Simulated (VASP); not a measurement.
# Sn2Pt (Fddd) in VASP: single point with r2SCAN

Aim: the single point of Sn2Pt with r2SCAN.

Everything below comes from runs of VASP 6.6.1. Logs are shortened: lines on timing, memory, paths and dates and some standing lists are left out, and cuts for length are marked.

## 1. The cell of the first run

The structure is orthorhombic, space group Fddd (No. 70). Conventional cell: a = 5.221 Å, b = 9.078 Å, c = 9.634 Å, α = 90.00°, β = 90.00°, γ = 90.00°. Within 3.7 Å of Pt (site symmetry 222) lie 10 Sn at 2.83 to 3.03 Å and 4 Pt at 3.56 Å. Sn (site symmetry 2) has 5 Pt at 2.83 to 3.03 Å and 9 Sn at 2.86 to 3.56 Å within 3.7 Å.

## 2. Single point, r2SCAN

File POSCAR:

```
Sn2Pt
1.0
    0.0000000000      5.2208770000      0.0000000000
    0.0000000000     -2.6104380000      4.8171950000
    4.5390790000      2.6104380000      0.0000000000
Pt Sn
2 4
Direct
    0.0000000000      0.0000000000      0.0000000000
    0.2500000000      0.5000000000      0.5000000000
    0.6700000000      0.0000000000      0.6600000000
    0.3300000000      0.0000000000      0.3400000000
    0.5800000000      0.5000000000      0.8400000000
    0.9200000000      0.5000000000      0.1600000000
```

File INCAR.step1:

```
ALGO = Normal
EDIFF = 1E-4
ENCUT = 520
GGA = PE
ISMEAR = -1
LASPH = T
LCHARG = F
LREAL = F
LWAVE = T
NBANDS = 47
NELM = 80
PREC = Accurate
SIGMA = 0.1
```

File INCAR.step2:

```
ALGO = Normal
EDIFF = 1E-6
ENCUT = 520
ISIF = 2
ISMEAR = -1
ISTART = 1
LASPH = T
LCHARG = F
LMIXTAU = T
LREAL = F
LWAVE = F
METAGGA = R2SCAN
NBANDS = 47
NELM = 80
PREC = Accurate
SIGMA = 0.1
```

File KPOINTS:

```
k-points
0
Gamma
  8 8 8
```

Potentials or basis: VASP PAW PBE potentials, release 64 (Pt, Sn_d).

Run with:

```
> cat potpaw_PBE.64/Pt/POTCAR potpaw_PBE.64/Sn_d/POTCAR > POTCAR
> cp INCAR.step1 INCAR
> mpirun -np 1 vasp_std > vasp.out
> cp INCAR.step2 INCAR
> mpirun -np 1 vasp_std > vasp.out
```

OUTCAR:

```text
EDIFF = 1E-6
   ENCUT = 520
   ISIF = 2
   ISMEAR = -1
   ISTART = 1
   LASPH = T
   LREAL = F
   METAGGA = R2SCAN
   NELM = 80
   PREC = Accurate

 ion  position               nearest neighbor table
   1  0.000  0.000  0.000-   6 2.83   6 2.83   5 2.83   5 2.83   3 3.00   4 3.00   3 3.03   4 3.03
                             3 3.03   4 3.03
   2  0.250  0.500  0.500-   4 2.83   4 2.83   3 2.83   3 2.83   6 3.00   5 3.00   6 3.03   5 3.03
                             5 3.03   6 3.03
   3  0.670  0.000  0.660-   2 2.83   2 2.83   5 2.86   5 2.86   4 2.99   4 2.99   1 3.00   1 3.03
                             1 3.03   4 3.09   6 3.56   6 3.56   6 3.56   6 3.56
   4  0.330  0.000  0.340-   2 2.83   2 2.83   6 2.86   6 2.86   3 2.99   3 2.99   1 3.00   1 3.03
                             1 3.03   3 3.09   5 3.56   5 3.56   5 3.56   5 3.56
   5  0.580  0.500  0.840-   1 2.83   1 2.83   3 2.86   3 2.86   6 2.99   6 2.99   2 3.00   2 3.03
                             2 3.03   6 3.09   4 3.56   4 3.56   4 3.56   4 3.56
   6  0.920  0.500  0.160-   1 2.83   1 2.83   4 2.86   4 2.86   5 2.99   5 2.99   2 3.00   2 3.03
                             2 3.03   5 3.09   3 3.56   3 3.56   3 3.56   3 3.56

  LATTYP: Found a face centered orthorhombic cell.
 ALAT       =     5.2208770000
 B/A-ratio  =     1.7388185931
 C/A-ratio  =     1.8453585480

  Lattice vectors:

 A1 = (   4.5390790000,  -0.0000010000,  -4.8171950000)
 A2 = (   0.0000000000,   2.6104380000,  -4.8171950000)
 A3 = (   4.5390790000,   2.6104380000,   0.0000000000)

Analysis of symmetry for initial positions (statically):
=====================================================================
 Subroutine PRICEL returns:
 Original cell was already a primitive cell.

 Routine SETGRP: Setting up the symmetry group for a
 face centered orthorhombic supercell.

 Subroutine GETGRP returns: Found  8 space group operations
 (whereof  4 operations were pure point group operations)
 out of a pool of  8 trial point group operations.

The static configuration has the point symmetry D_2 .
 The point group associated with its full space group is D_2h.

Analysis of symmetry for dynamics (positions and initial velocities):
=====================================================================
 Subroutine PRICEL returns:
 Original cell was already a primitive cell.

 Routine SETGRP: Setting up the symmetry group for a
 face centered orthorhombic supercell.

 Subroutine GETGRP returns: Found  8 space group operations
 (whereof  4 operations were pure point group operations)
 out of a pool of  8 trial point group operations.

The dynamic configuration has the point symmetry D_2 .
 The point group associated with its full space group is D_2h.

 Subroutine INISYM returns: Found  8 space group operations
 (whereof  4 operations are pure point group operations),
 and found     1 'primitive' translations

----------------------------------------------------------------------------------------

                                     Primitive cell

  volume of cell :     114.1578

  direct lattice vectors                    reciprocal lattice vectors
     0.000000000  5.220877000  0.000000000    -0.110154484  0.191538701  0.103794823
     0.000000000 -2.610438000  4.817195000     0.000000000  0.000000000  0.207589687
     4.539079000  2.610438000  0.000000000     0.220309010  0.000000000  0.000000000

  length of vectors
     5.220877000  5.479028584  5.236184176     0.244119745  0.207589687  0.220309010

  position of ions in fractional coordinates (direct lattice)
     0.000000000  0.000000000  0.000000000
     0.250000000  0.500000000  0.500000000
     0.670000000  0.000000000  0.660000000
     0.330000000  0.000000000  0.340000000
     0.580000000  0.500000000  0.840000000
     0.920000000  0.500000000  0.160000000

  ion indices of the primitive-cell ions
   primitive index   ion index
                 1           1
                 2           2
                 3           3
                 4           4
                 5           5
                 6           6

----------------------------------------------------------------------------------------

 KPOINTS: k-points

Automatic generation of k-mesh.
 Grid dimensions read from file:
 generate k-points for:    8    8    8

 Generating k-lattice:

  Cartesian coordinates                     Fractional coordinates (reciprocal lattice)
    -0.013769310  0.023942338  0.012974353     0.125000000  0.000000000  0.000000000
     0.000000000  0.000000000  0.025948711     0.000000000  0.125000000  0.000000000
     0.027538626  0.000000000  0.000000000     0.000000000  0.000000000  0.125000000

  Length of vectors
     0.030514968  0.025948711  0.027538626

  Shift w.r.t. Gamma in fractional coordinates (k-lattice)
     0.000000000  0.000000000  0.000000000

 Subroutine IBZKPT returns following result:
 ===========================================

 Found     95 irreducible k-points:

 Following reciprocal coordinates:
            Coordinates               Weight
  0.000000  0.000000  0.000000      1.000000
  0.125000  0.000000  0.000000      8.000000
  0.250000  0.000000  0.000000      8.000000
  0.375000 -0.000000  0.000000      8.000000
  0.500000  0.000000  0.000000      4.000000
  0.000000  0.125000  0.000000      2.000000
[... 16 lines left out ...]
  0.250000  0.000000  0.125000      4.000000
  0.375000 -0.000000  0.125000      8.000000
 [... further k-points ...]
   k-points           NKPTS =     95   k-points in BZ     NKDIM =     95   number of bands    NBANDS=     47
   number of dos      NEDOS =    301   number of ions     NIONS =      6
   total plane-waves  NPLWV =  67200
   dimension x,y,z NGX =    40 NGY =   42 NGZ =   40
   dimension x,y,z NGXF=    80 NGYF=   84 NGZF=   80
   ions per type =               2   4
   NGX,Y,Z   is equivalent  to a cutoff of  12.74, 12.74, 12.70 a.u.
   NGXF,Y,Z  is equivalent  to a cutoff of  25.47, 25.49, 25.40 a.u.
 SYSTEM =  unknown system
   PREC   = accura    normal or accurate (medium, high low for compatibility)
   ISTART =      1    job   : 0-new  1-cont  2-samecut
   ICHARG =      0    charge: 1-file 2-atom 10-const
   ISPIN  =      1    spin polarized calculation?
   LNONCOLLINEAR =      F non collinear calculations
   LSORBIT =      F    spin-orbit coupling
   LASPH  =      T    aspherical Exc in radial PAW
   ENCUT  =  520.0 eV  38.22 Ry    6.18 a.u.   9.71 10.19  9.74*2*pi/ulx,y,z
   NELM   =     80;   NELMIN=  2; NELMDL=  0     # of ELM steps
   EDIFF  = 0.1E-05   stopping-criterion for ELM
   LREAL  =      F    real-space projection
   EDIFFG = 0.1E-04   stopping-criterion for IOM
   NSW    =      0    number of steps for IOM
   IBRION =     -1    ionic relax: 0-MD 1-quasi-New 2-CG
   NFREE  =      0    steps in history (QN), initial steepest desc. (CG)
   ISIF   =      2    stress and relaxation
   ISYM   =      2    0-nonsym 1-usesym 2-fastsym
   POTIM  = 0.5000    time-step for ionic-motion
   TEBEG  =    0.0;   TEEND  =   0.0 temperature during run
   PSTRESS=    0.0 pullay stress
   NELECT =      76.0000    total number of electrons
   NUPDOWN=      -1.0000    fix difference up-down
   EMIN   =  10.00;   EMAX   =-10.00  energy-range for DOS
   EFERMI =   0.00;   METHOD = LEGACY
   ISMEAR =    -1;   SIGMA  =   0.10  broadening in eV -4-tet -1-fermi 0-gaus
   EFERMI_NEDOS =   21; number of points for ismear=-14 and -15
   IALGO  =     38    algorithm
   IMIX   =      4    mixing-type and parameters
     AMIX     =   0.40;   BMIX     =  1.00
     AMIX_MAG =   1.60;   BMIX_MAG =  1.00
  volume/ion in A,a.u.               =      19.03       128.40
  Fermi-wavevector in a.u.,A,eV,Ry     =   1.429478  2.701322 27.802255  2.043408
  Thomas-Fermi vector in A             =   2.549428
   LORBIT       =      0    0 simple, 1 ext, 2 COOP (PROOUT), +10 PAW based schemes
   METAGGA = R2SCAN    functional components
   LHFCALC =     F    Hartree Fock is set to
   AEXX    =    0.0000 exact exchange contribution
   IVDW    =     0    specifies the selected vdW correction
   LEPSILON=     F    determine dielectric tensor
   LRPA    =     F    only Hartree local field effects (RPA)
 non-spin polarized calculation
  energy-cutoff  :      520.00
  volume of cell :      114.16
 maximum number of plane-waves:      3098
   NGX = 19   NGY = 21   NGZ = 19

 number of electron      76.0000004 magnetization

 Free energy of the ion-electron system (eV)
  ---------------------------------------------------
  ext. energy  EPLUGINS =         0.00000000
  ---------------------------------------------------
  free energy    TOTEN  =      -200.59708521 eV

  energy without entropy =     -200.48416883  energy(sigma->0) =     -200.54062702

 E-fermi :  11.6482     XC(G=0): -13.1910

 val. band max:       11.6469579379   @ k =   0.3750   0.1250   0.0000
 cond. band min:      11.6566066695   @ k =  -0.1250   0.5000   0.2500
 fundamental gap:      0.0096487316
 Fermi energy:        11.6481798571

 k-point     1 :       0.0000    0.0000    0.0000
  band No.  band energies     occupation
      1     -11.3193      2.00000
      2     -11.2294      2.00000
      3     -11.2209      2.00000
      4     -11.1196      2.00000
      5     -11.0874      2.00000
      6     -11.0658      2.00000
[... 39 lines left out ...]
     46      15.5318      0.00000
     47      17.3343      0.00000

 k-point     2 :       0.1250    0.0000    0.0000
  band No.  band energies     occupation
      1     -11.3161      2.00000
      2     -11.2348      2.00000
      3     -11.2211      2.00000
      4     -11.1255      2.00000
      5     -11.1086      2.00000
      6     -11.0829      2.00000
[... 39 lines left out ...]
     46      16.3088      0.00000
     47      17.7054      0.00000

 k-point     3 :       0.2500    0.0000    0.0000
  band No.  band energies     occupation
      1     -11.3050      2.00000
      2     -11.2535      2.00000
      3     -11.2091      2.00000
      4     -11.1695      2.00000
      5     -11.1228      2.00000
      6     -11.1119      2.00000
[... 1039 lines left out ...]
     46      16.8912      0.00000
     47      17.5036      0.00000

 k-point    24 :       0.3750   -0.0000    0.1250
  band No.  band energies     occupation
      1     -11.2853      2.00000
      2     -11.2600      2.00000
      3     -11.2373      2.00000
      4     -11.1681      2.00000
      5     -11.1535      2.00000
      6     -11.1297      2.00000
[... 39 lines left out ...]
     46      17.0615      0.00000
     47      17.5316      0.00000

 [... further k-points ...]
[... 5 lines left out ...]
  --------------------------------------------------------------------------------------
  -------------------------------------------------------------------------------------
  Total        7.6851724     11.1925185     15.4692840     -0.0000008      0.0000016      0.0000000
  in kB      107.8595898    157.0843693    217.1077690     -0.0000119      0.0000225      0.0000000
  external PRESSURE =     160.6839094 kB  Pullay stress =       0.0000000 kB

 VOLUME and BASIS-vectors are now :
 -----------------------------------------------------------------------------
  energy-cutoff  :      520.00
  volume of cell :      114.16
      direct lattice vectors                 reciprocal lattice vectors
     0.000000000  5.220877000  0.000000000    -0.110154484  0.191538701  0.103794823
     0.000000000 -2.610438000  4.817195000     0.000000000  0.000000000  0.207589687
     4.539079000  2.610438000  0.000000000     0.220309010  0.000000000  0.000000000

 POSITION                                       TOTAL-FORCE (eV/Angst)
 -----------------------------------------------------------------------------------
      0.00000      0.00000      0.00000         0.000000      0.000000     -0.000000
      2.26954      1.30522      2.40860         0.000000     -0.000000     -0.000000
      2.99579      5.22088      0.00000        -0.327059      0.000000     -0.000000
      1.54329      2.61044      0.00000         0.327059     -0.000000     -0.000000
      3.81283      3.91566      2.40860         0.327059     -0.000000      0.000000
      0.72625      3.91566      2.40860        -0.327059      0.000000      0.000000
 -----------------------------------------------------------------------------------
    total drift:                                0.000000     -0.000000      0.000000

  FREE ENERGIE OF THE ION-ELECTRON SYSTEM (eV)
  ---------------------------------------------------
  free  energy   TOTEN  =      -200.5970852065 eV

  energy  without entropy=     -200.4841688260  energy(sigma->0) =     -200.54062702
```

It took 38 min on 1 thread of Oxide Virtual Turin-like, shared host; peak memory 0.51 GiB.

What came out:

```
Free energy            : -200.5971 eV
Pressure               : 16.1 GPa
Largest force          : 0.327 eV/Å
Band gap on the k mesh : zero (bands 38 and 39 overlap by 1.64 eV)
```

Forces in eV/Å, atoms in the order of the input:
```
Pt   0.000  0.000  0.000
Pt   0.000  0.000  0.000
Sn  -0.327  0.000  0.000
Sn   0.327  0.000  0.000
Sn   0.327  0.000  0.000
Sn  -0.327  0.000  0.000
```

Stress tensor (GPa, compression positive):
```
10.79  0.00  0.00
 0.00 15.71  0.00
 0.00  0.00 21.71
```

Levels at points of the mesh, in eV from the Fermi level:
```csv
k point,band 35,band 36,band 37,band 38,band 39,band 40,band 41,band 42
"(0.00, 0.00, 0.00)",-1.40,-0.69,-0.59,-0.38,-0.16,-0.05,-0.01,0.01
"(0.50, 0.00, 0.00)",-2.26,-1.82,-1.60,-0.01,1.29,2.18,2.85,3.05
"(0.00, 0.50, 0.00)",-0.65,-0.65,-0.48,-0.48,-0.25,-0.25,2.52,2.52
"(0.00, 0.00, 0.50)",-1.20,-1.20,-1.03,-1.03,-0.61,-0.61,3.14,3.14
"(0.00, 0.50, 0.50)",-2.15,-2.15,0.45,0.45,2.39,2.39,3.36,3.36
```

Caveat: the cell stands under pressure; the PAW data sets were made with another functional, which shifts forces and pressure a little; spin-orbit coupling is left out, which moves the levels of the heavy elements.
